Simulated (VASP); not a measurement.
VASP ran on this input.

**KPOINTS**
```
Automatic mesh
0
Gamma
6 6 6
0 0 0
```

INCAR:
```
SYSTEM = EuS
PREC = Accurate
ENCUT = 400
EDIFF = 1E-6
NELM = 100
ALGO = Normal
LREAL = .FALSE.
LASPH = .TRUE.
ISMEAR = 0
SIGMA = 0.05
GGA = PE
LMAXMIX = 6
LWAVE = .FALSE.
LCHARG = .FALSE.
ISIF = 2
```

**POSCAR**
```
EuS
1
    0.0000000000     3.0446522671     3.0447584041
    3.0447009661     0.0000000000     3.0446942603
    3.0447572276     3.0447217568     0.0000000000
Eu S
1 1
Direct
  0.0000000000   0.0000000000   0.0000000000
  0.5000000000   0.5000000000   0.5000000000
```

POTCAR, in this order: Eu_2 S (PBE.64 set). Program: vasp_std.

What VASP printed:

File standard output:
```
 POSCAR found type information on POSCAR EuS
 POSCAR found :  2 types and       2 ions
 Reading from existing POTCAR
 Reading from existing POTCAR

 -----------------------------------------------------------------------------
|                                                                             |
|           W    W    AA    RRRRR   N    N  II  N    N   GGGG   !!!           |
|           W    W   A  A   R    R  NN   N  II  NN   N  G    G  !!!           |
|           W    W  A    A  R    R  N N  N  II  N N  N  G       !!!           |
|           W WW W  AAAAAA  RRRRR   N  N N  II  N  N N  G  GGG   !            |
|           WW  WW  A    A  R   R   N   NN  II  N   NN  G    G                |
|           W    W  A    A  R    R  N    N  II  N    N   GGGG   !!!           |
|                                                                             |
|     Inconsistent Bravais lattice types found for crystalline and            |
|     reciprocal lattice:                                                     |
|                                                                             |
|        Crystalline: rhombohedral (trigonal)                                 |
|        Reciprocal : base-centered monoclinic                                |
|                    (instead of rhombohedral (trigonal))                     |
|                                                                             |
|     In most cases this is due to inaccuracies in the specification of       |
|     the crytalline lattice vectors.                                         |
|                                                                             |
|     Suggested SOLUTIONS:                                                    |
|      ) Refine the lattice parameters of your structure,                     |
|      ) and/or try changing SYMPREC.                                         |
|                                                                             |
 -----------------------------------------------------------------------------

 LDA part: xc-table for (Slater+PW92), standard interpolation

 -----------------------------------------------------------------------------
|                                                                             |
|     EEEEEEE  RRRRRR   RRRRRR   OOOOOOO  RRRRRR      ###     ###     ###     |
|     E        R     R  R     R  O     O  R     R     ###     ###     ###     |
|     E        R     R  R     R  O     O  R     R     ###     ###     ###     |
|     EEEEE    RRRRRR   RRRRRR   O     O  RRRRRR       #       #       #      |
|     E        R   R    R   R    O     O  R   R                               |
|     E        R    R   R    R   O     O  R    R      ###     ###     ###     |
|     EEEEEEE  R     R  R     R  OOOOOOO  R     R     ###     ###     ###     |
|                                                                             |
|     IBZKPT: not all point group operations associated with the symmetry     |
|     operators of the crystalline lattice are members of the point group     |
|     of the reciprocal lattice.                                              |
|                                                                             |
|       ---->  I REFUSE TO CONTINUE WITH THIS SICK JOB ... BYE!!! <----       |
|                                                                             |
 -----------------------------------------------------------------------------
```

**Question.** From input and log, find the fault in this run and mend it.

**Answer.** The cause: the lattice vectors carry noise near SYMPREC. VASP stops with an error: IBZKPT: not all point group operations associated with the symmetry operators of the crystalline lattice are members of the point group of the reciprocal lattice. ----> I REFUSE TO CONTINUE WITH THIS SICK JOB ... BYE!!! <---- To mend it, correct POSCAR.
### POSCAR
```
EuS
1
    0.0000000000     3.0447000000     3.0447000000
    3.0447000000     0.0000000000     3.0447000000
    3.0447000000     3.0447000000     0.0000000000
Eu S
1 1
Direct
  0.0000000000   0.0000000000   0.0000000000
  0.5000000000   0.5000000000   0.5000000000
```
The mended run (PBE GGA, plane waves, VASP's PBE PAW potentials (set 64)) converges, and its OSZICAR ends with
```
   1 F= -.10541433E+02 E0= -.10541433E+02  d E =-.212643E-13
```

The compound is EuS in the rock salt structure. The cell was not relaxed at this level. The 4f electrons are frozen in the core of the lanthanide potential, so 4f levels, which can set the real gap, and their magnetism are missing.
